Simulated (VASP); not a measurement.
VASP runs on Dy (hcp) share one base input (PBE GGA, plane waves, VASP's PBE PAW potentials (set 64)) and change the settings named in each case.

**POSCAR**
```
Dy
1
    1.7516610000    -3.0982320000     0.0000000000
    1.7516610000     3.0982320000     0.0000000000
    0.0000000000     0.0000000000     5.6922420000
Dy
2
Direct
  0.3333330000   0.6666670000   0.2500000000
  0.6870020000   0.3536680000   0.7500000000
```

INCAR:
```
SYSTEM  =  Dy
PREC  =  Accurate; ENCUT  =  400; LREAL  =  .FALSE.
LASPH  =  .TRUE.
EDIFF  =  1E-6; NELM  =  100; ALGO  =  Normal
LMAXMIX  =  6
ISMEAR  =  1; SIGMA  =  0.1
GGA  =  PE
ISIF  =  2
LWAVE  =  .FALSE.; LCHARG  =  .FALSE.
```

### KPOINTS
```
Automatic mesh
0
Gamma
11 11 6
0 0 0
```

POTCAR, in this order: Dy_3 (PBE.64 set). Program: vasp_std.

```csv
change,E(σ→0) (eV/atom),pressure (GPa),−TS (eV)
base run,-4.5260,1.26,0.0016
GGA = RE,-4.2333,2.63,0.0017
IVDW = 11,-4.9061,-1.21,0.0016
GGA = 91,-4.5415,0.94,0.0014
"GGA removed, LMIXTAU = .TRUE., METAGGA = TPSS",-8.2404,(withheld),(withheld)
GGA = PS,-4.9574,-1.27,0.0015
IVDW = 13,-4.7825,-0.06,0.0016
```

Q: Complete the blanks.

A: 
- GGA removed, LMIXTAU = .TRUE., METAGGA = TPSS, pressure (GPa): 0.07
- GGA removed, LMIXTAU = .TRUE., METAGGA = TPSS, −TS (eV): 0.0018

Energies of different potentials or functionals have different zeros. The 4f electrons are frozen in the core of the lanthanide potential, so the 4f levels and their magnetism are missing.

Left out are runs that ran out of time, are held back, or changed the cell or the kind of run, fixed moments of cells without a moment, rows past the twelfth, gaps on odd meshes, pressures of charged cells and columns that move by less than the noise.

The compound is Dy in the hcp structure. The cell was not relaxed at this level, it is distorted from the ideal structure.
